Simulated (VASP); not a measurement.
# LuClO (P4/nmm) in VASP: single point with r2SCAN

Aim: the single point of LuClO with r2SCAN.

All numbers are computed with VASP 6.6.1; they aren't measurements. Logs are shortened: lines on timing, memory, paths and dates and some standing lists are left out, and cuts for length are marked.

### Step 1. The structure

Symmetry: P4/nmm, No. 129, tetragonal system. The conventional cell has a = 3.628 Å, b = 3.628 Å, c = 8.051 Å, α = 90.00°, β = 90.00°, γ = 90.00°. Lu (site symmetry 4mm) is surrounded by 4 O at 2.11 Å. Cl (site symmetry 4mm) has 4 Lu at 3.01 Å and 4 O at 3.21 Å as nearest neighbours. Around O (site symmetry -4m2) lie 4 Lu at 2.11 Å.

The cell was built by a generator and needn't be a form met in nature.

### Step 2. Single point, r2SCAN

The input, INCAR:

```
SYSTEM = LuClO
  PREC = Accurate
  ENCUT = 520
  EDIFF = 1E-6
  ISMEAR = -1
  SIGMA = 0.0171
  LREAL = .FALSE.
  LASPH = .TRUE.
  NELM = 100
  ALGO = Normal
  ISIF = 2
  LWAVE = .FALSE.
  LCHARG = .FALSE.
  METAGGA = R2SCAN
  LMIXTAU = .TRUE.
  NBANDS = 47
```

The input, KPOINTS:

```
Automatic mesh
0
G
  7 7 3
  0 0 0
```

The input, POSCAR:

```
LuClO
1.0
    3.6282420000      0.0000000000      0.0000000000
    0.0000000000      3.6282420000      0.0000000000
    0.0000000000      0.0000000000      8.0514090000
Lu Cl O
2 2 2
Direct
    0.7500000000      0.7500000000      0.3672400000
    0.2500000000      0.2500000000      0.6327600000
    0.2500000000      0.2500000000      0.1718000000
    0.7500000000      0.7500000000      0.8282000000
    0.7500000000      0.2500000000      0.5000000000
    0.2500000000      0.7500000000      0.5000000000
```

Potentials or basis: VASP PAW PBE potentials, release 64 (Lu, Cl, O).

Run with:

```sh
$ cat potpaw_PBE.64/Lu/POTCAR potpaw_PBE.64/Cl/POTCAR potpaw_PBE.64/O/POTCAR > POTCAR
$ mpirun -np 1 vasp_std > vasp.out
```

OUTCAR:

```text
SYSTEM = LuClO
   PREC = Accurate
   ENCUT = 520
   EDIFF = 1E-6
   ISMEAR = -1
   LREAL = .FALSE.
   LASPH = .TRUE.
   NELM = 100
   ISIF = 2
   METAGGA = R2SCAN

 ion  position               nearest neighbor table
   1  0.750  0.750  0.367-   5 2.11   6 2.11   5 2.11   6 2.11   3 3.01   3 3.01   3 3.01   3 3.01
                             2 3.34   2 3.34   2 3.34   2 3.34
   2  0.250  0.250  0.633-   5 2.11   6 2.11   6 2.11   5 2.11   4 3.01   4 3.01   4 3.01   4 3.01
                             1 3.34   1 3.34   1 3.34   1 3.34
   3  0.250  0.250  0.172-   1 3.01   1 3.01   1 3.01   1 3.01
   4  0.750  0.750  0.828-   2 3.01   2 3.01   2 3.01   2 3.01
   5  0.750  0.250  0.500-   1 2.11   2 2.11   1 2.11   2 2.11
   6  0.250  0.750  0.500-   1 2.11   2 2.11   2 2.11   1 2.11

  LATTYP: Found a simple tetragonal cell.
 ALAT       =     3.6282420000
 C/A-ratio  =     2.2190937098

  Lattice vectors:

 A1 = (   3.6282420000,   0.0000000000,   0.0000000000)
 A2 = (   0.0000000000,   3.6282420000,   0.0000000000)
 A3 = (   0.0000000000,   0.0000000000,   8.0514090000)

Analysis of symmetry for initial positions (statically):
=====================================================================
 Subroutine PRICEL returns:
 Original cell was already a primitive cell.

 Routine SETGRP: Setting up the symmetry group for a
 simple tetragonal supercell.

 Subroutine GETGRP returns: Found 16 space group operations
 (whereof  4 operations were pure point group operations)
 out of a pool of 16 trial point group operations.

The static configuration has the point symmetry C_2h.
 The point group associated with its full space group is D_4h.

Analysis of symmetry for dynamics (positions and initial velocities):
=====================================================================
 Subroutine PRICEL returns:
 Original cell was already a primitive cell.

 Routine SETGRP: Setting up the symmetry group for a
 simple tetragonal supercell.

 Subroutine GETGRP returns: Found 16 space group operations
 (whereof  4 operations were pure point group operations)
 out of a pool of 16 trial point group operations.

The dynamic configuration has the point symmetry C_2h.
 The point group associated with its full space group is D_4h.

 Subroutine INISYM returns: Found 16 space group operations
 (whereof  4 operations are pure point group operations),
 and found     1 'primitive' translations

----------------------------------------------------------------------------------------

                                     Primitive cell

  volume of cell :     105.9899

  direct lattice vectors                    reciprocal lattice vectors
     3.628242000  0.000000000  0.000000000     0.275615574  0.000000000  0.000000000
     0.000000000  3.628242000  0.000000000     0.000000000  0.275615574  0.000000000
     0.000000000  0.000000000  8.051409000     0.000000000  0.000000000  0.124201863

  length of vectors
     3.628242000  3.628242000  8.051409000     0.275615574  0.275615574  0.124201863

  position of ions in fractional coordinates (direct lattice)
     0.750000000  0.750000000  0.367240000
     0.250000000  0.250000000  0.632760000
     0.250000000  0.250000000  0.171800000
     0.750000000  0.750000000  0.828200000
     0.750000000  0.250000000  0.500000000
     0.250000000  0.750000000  0.500000000

  ion indices of the primitive-cell ions
   primitive index   ion index
                 1           1
                 2           2
                 3           3
                 4           4
                 5           5
                 6           6

----------------------------------------------------------------------------------------

 KPOINTS: Automatic mesh

Automatic generation of k-mesh.
 Grid dimensions read from file:
 generate k-points for:    7    7    3

 Generating k-lattice:

  Cartesian coordinates                     Fractional coordinates (reciprocal lattice)
     0.039373653  0.000000000  0.000000000     0.142857143  0.000000000  0.000000000
     0.000000000  0.039373653  0.000000000     0.000000000  0.142857143  0.000000000
     0.000000000  0.000000000  0.041400621     0.000000000  0.000000000  0.333333333

  Length of vectors
     0.039373653  0.039373653  0.041400621

  Shift w.r.t. Gamma in fractional coordinates (k-lattice)
     0.000000000  0.000000000  0.000000000

 Subroutine IBZKPT returns following result:
 ===========================================

 Found     20 irreducible k-points:

 Following reciprocal coordinates:
            Coordinates               Weight
  0.000000  0.000000  0.000000      1.000000
  0.142857  0.000000  0.000000      4.000000
  0.285714  0.000000  0.000000      4.000000
  0.428571  0.000000  0.000000      4.000000
  0.142857  0.142857  0.000000      4.000000
  0.285714  0.142857  0.000000      8.000000
[... 12 lines left out ...]
  0.428571  0.285714  0.333333     16.000000
  0.428571  0.428571  0.333333      8.000000
   k-points           NKPTS =     20   k-points in BZ     NKDIM =     20   number of bands    NBANDS=     47
   number of dos      NEDOS =    301   number of ions     NIONS =      6
   total plane-waves  NPLWV =  47040
   dimension x,y,z NGX =    28 NGY =   28 NGZ =   60
   dimension x,y,z NGXF=    56 NGYF=   56 NGZF=  120
   ions per type =               2   2   2
   NGX,Y,Z   is equivalent  to a cutoff of  12.83, 12.83, 12.39 a.u.
   NGXF,Y,Z  is equivalent  to a cutoff of  25.66, 25.66, 24.78 a.u.
 SYSTEM =  LuClO
   PREC   = accura    normal or accurate (medium, high low for compatibility)
   ISTART =      0    job   : 0-new  1-cont  2-samecut
   ICHARG =      2    charge: 1-file 2-atom 10-const
   ISPIN  =      1    spin polarized calculation?
   LNONCOLLINEAR =      F non collinear calculations
   LSORBIT =      F    spin-orbit coupling
   LASPH  =      T    aspherical Exc in radial PAW
   ENCUT  =  520.0 eV  38.22 Ry    6.18 a.u.   6.75  6.75 14.97*2*pi/ulx,y,z
   NELM   =    100;   NELMIN=  2; NELMDL= -5     # of ELM steps
   EDIFF  = 0.1E-05   stopping-criterion for ELM
   LREAL  =      F    real-space projection
   EDIFFG = 0.1E-04   stopping-criterion for IOM
   NSW    =      0    number of steps for IOM
   IBRION =     -1    ionic relax: 0-MD 1-quasi-New 2-CG
   NFREE  =      0    steps in history (QN), initial steepest desc. (CG)
   ISIF   =      2    stress and relaxation
   ISYM   =      2    0-nonsym 1-usesym 2-fastsym
   POTIM  = 0.5000    time-step for ionic-motion
   TEBEG  =    0.0;   TEEND  =   0.0 temperature during run
   PSTRESS=    0.0 pullay stress
   NELECT =      76.0000    total number of electrons
   NUPDOWN=      -1.0000    fix difference up-down
   EMIN   =  10.00;   EMAX   =-10.00  energy-range for DOS
   EFERMI =   0.00;   METHOD = LEGACY
   ISMEAR =    -1;   SIGMA  =   0.02  broadening in eV -4-tet -1-fermi 0-gaus
   EFERMI_NEDOS =   21; number of points for ismear=-14 and -15
   IALGO  =     38    algorithm
   IMIX   =      4    mixing-type and parameters
     AMIX     =   0.40;   BMIX     =  1.00
     AMIX_MAG =   1.60;   BMIX_MAG =  1.00
  volume/ion in A,a.u.               =      17.66       119.21
  Fermi-wavevector in a.u.,A,eV,Ry     =   1.465293  2.769003 29.212858  2.147084
  Thomas-Fermi vector in A             =   2.581167
   LORBIT       =      0    0 simple, 1 ext, 2 COOP (PROOUT), +10 PAW based schemes
   METAGGA = R2SCAN    functional components
   LHFCALC =     F    Hartree Fock is set to
   AEXX    =    0.0000 exact exchange contribution
   IVDW    =     0    specifies the selected vdW correction
   LEPSILON=     F    determine dielectric tensor
   LRPA    =     F    only Hartree local field effects (RPA)
 non-spin polarized calculation
  energy-cutoff  :      520.00
  volume of cell :      105.99
 maximum number of plane-waves:      2885
 NGX is ok and might be reduce to    28
   NGX = 13   NGY = 13   NGZ = 29

 number of electron      76.0000004 magnetization

 Free energy of the ion-electron system (eV)
  ---------------------------------------------------
  ext. energy  EPLUGINS =         0.00000000
  ---------------------------------------------------
  free energy    TOTEN  =      -119.68881509 eV

  energy without entropy =     -119.68881509  energy(sigma->0) =     -119.68881509

 E-fermi :   1.1440     XC(G=0): -10.9629

 val. band max:        0.5964592106   @ k =   0.0000   0.0000   0.0000
 cond. band min:       6.2340659107   @ k =   0.0000   0.0000   0.0000
 fundamental gap:      5.6376067000
 Fermi energy:         1.1440348180

 k-point     1 :       0.0000    0.0000    0.0000
  band No.  band energies     occupation
      1     -54.1349      2.00000
      2     -54.0887      2.00000
      3     -24.9870      2.00000
      4     -24.3175      2.00000
      5     -24.3175      2.00000
      6     -24.2151      2.00000
[... 39 lines left out ...]
     46      10.4672      0.00000
     47      10.9873      0.00000

 k-point     2 :       0.1429    0.0000    0.0000
  band No.  band energies     occupation
      1     -54.1312      2.00000
      2     -54.0895      2.00000
      3     -24.9904      2.00000
      4     -24.4469      2.00000
      5     -24.3015      2.00000
      6     -24.1902      2.00000
[... 39 lines left out ...]
     46       9.9930      0.00000
     47      10.7746      0.00000

 k-point     3 :       0.2857    0.0000    0.0000
  band No.  band energies     occupation
      1     -54.1215      2.00000
      2     -54.0927      2.00000
      3     -25.0042      2.00000
      4     -24.6901      2.00000
      5     -24.2588      2.00000
      6     -24.1937      2.00000
[... 839 lines left out ...]
     46       9.7414      0.00000
     47      10.2969      0.00000

 k-point    20 :       0.4286    0.4286    0.3333
  band No.  band energies     occupation
      1     -54.0982      2.00000
      2     -54.0959      2.00000
      3     -25.0728      2.00000
      4     -25.0462      2.00000
      5     -24.3968      2.00000
      6     -24.3742      2.00000
[... 39 lines left out ...]
     46       9.0149      0.00000
     47      10.6778      0.00000

------------------------ aborting loop because EDIFF is reached ----------------------------------------

  FORCE on cell =-STRESS in cart. coord.  units (eV):
  Direction    XX          YY          ZZ          XY          YZ          ZX
  --------------------------------------------------------------------------------------
  -------------------------------------------------------------------------------------
  Total        6.8342651      6.8342651      3.9799941      0.0000000      0.0000000      0.0000000
  in kB      103.3089684    103.3089684     60.1628823      0.0000000      0.0000000      0.0000000
  external PRESSURE =      88.9269397 kB  Pullay stress =       0.0000000 kB

 VOLUME and BASIS-vectors are now :
 -----------------------------------------------------------------------------
  energy-cutoff  :      520.00
  volume of cell :      105.99
      direct lattice vectors                 reciprocal lattice vectors
     3.628242000  0.000000000  0.000000000     0.275615574  0.000000000  0.000000000
     0.000000000  3.628242000  0.000000000     0.000000000  0.275615574  0.000000000
     0.000000000  0.000000000  8.051409000     0.000000000  0.000000000  0.124201863

 POSITION                                       TOTAL-FORCE (eV/Angst)
 -----------------------------------------------------------------------------------
      2.72118      2.72118      2.95680        -0.000000      0.000000     -2.605763
      0.90706      0.90706      5.09461        -0.000000     -0.000000      2.605763
      0.90706      0.90706      1.38323         0.000000      0.000000      0.292643
      2.72118      2.72118      6.66818         0.000000      0.000000     -0.292643
      2.72118      0.90706      4.02570        -0.000000     -0.000000     -0.000000
      0.90706      2.72118      4.02570         0.000000     -0.000000      0.000000
 -----------------------------------------------------------------------------------
    total drift:                                0.000000     -0.000000      0.000000

  FREE ENERGIE OF THE ION-ELECTRON SYSTEM (eV)
  ---------------------------------------------------
  free  energy   TOTEN  =      -119.6888150863 eV

  energy  without entropy=     -119.6888150863  energy(sigma->0) =     -119.68881509
```

Run time: 4.5 min. Hardware: 1 thread of Intel Xeon 6975P-C (Granite Rapids), shared host; peak memory 0.27 GiB.

Results:

* Free energy: -119.6888 eV
* Pressure: 8.9 GPa
* Largest force: 2.606 eV/Å
* Band gap on the k mesh: 5.64 eV, direct

Forces on the atoms (eV/Å):
```
Lu   0.000  0.000 -2.606
Lu   0.000  0.000  2.606
Cl   0.000  0.000  0.293
Cl   0.000  0.000 -0.293
O    0.000  0.000  0.000
O    0.000  0.000  0.000
```

Stress tensor (GPa, compression positive):
```
10.33  0.00  0.00
 0.00 10.33  0.00
 0.00  0.00  6.02
```

Levels at points of the mesh, in eV from the valence-band top:
| k point | band 36 | band 37 | band 38 | band 39 | band 40 | band 41 |
| --- | --- | --- | --- | --- | --- | --- |
| (0.00, 0.00, 0.00) | -0.06 | 0.00 | 0.00 | 5.64 | 5.83 | 6.85 |

Caveat: the PAW data sets were made with another functional, which shifts forces and pressure a little; spin-orbit coupling is left out, which moves the levels of the heavy elements; an odd mesh through Γ misses points on the zone boundary, where band edges often lie. r2SCAN opens gaps a little over a GGA but as a rule still falls short of measured ones.
